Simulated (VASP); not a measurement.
Data:

```
CELL_PARAMETERS angstrom
      3.47457     0.00000     0.00000
     -1.73729     3.00907     0.00000
      0.00000     0.00000     5.48009
ATOMIC_POSITIONS crystal
  Pt 0.00000 0.00000 0.00000
  S  0.66667 0.33333 0.77966
  S  0.33333 0.66667 0.22034
```

Level of theory: PBE GGA, VASP's PBE PAW potentials (set 64) (plane waves; VASP 6.6.1). Run with 300 eV cut-off, 7×7×4 Γ-centred mesh, Fermi-Dirac smearing of 0.010 eV, potentials Pt S.

At this cut-off the stress carries a Pulay error, which pulls relaxed volumes low. Energy and stress use the plane-wave basis of the starting cell.

Question: The ions, cell shape and volume at an external pressure of 5.0 GPa are relaxed. Give the cell that the relaxation ends in.

Answer: 
```
CELL_PARAMETERS angstrom
      3.57124     0.00000     0.00000
     -1.78562     3.09279     0.00000
      0.00000     0.00000     4.62460
ATOMIC_POSITIONS crystal
  Pt 0.00000 0.00000 0.00000
  S  0.66667 0.33333 0.73944
  S  0.33333 0.66667 0.26056
```
Space group P-3m1 (164), at a tolerance of 0.03 Å.

Question: How do energy and volume change from the first to the last step?

Answer: The energy (σ→0) changes by -1.9 meV/atom and the volume by -10.8 %, in 38 ionic steps.

The structure comes from a computed database's PtS2 entry, but the starting cell is far from relaxed (10.9 GPa and forces up to 0.97 eV/Å at the first step), so the changes above aren't the effect of the external pressure alone; how it stands against other phases isn't given here. This run relaxes it under an external pressure of 5 GPa. Symmetry was kept, so distortions that lower it aren't found. The k-mesh is coarse (spacing up to 0.34 per Å, 2π included), so the numbers may not be converged in it. The run is one of a series of settings (EDIFFG = -0.01, IBRION = 2, ISIF = 3, NSW = 50, PSTRESS = 50 against the base run), some of them coarse on purpose.
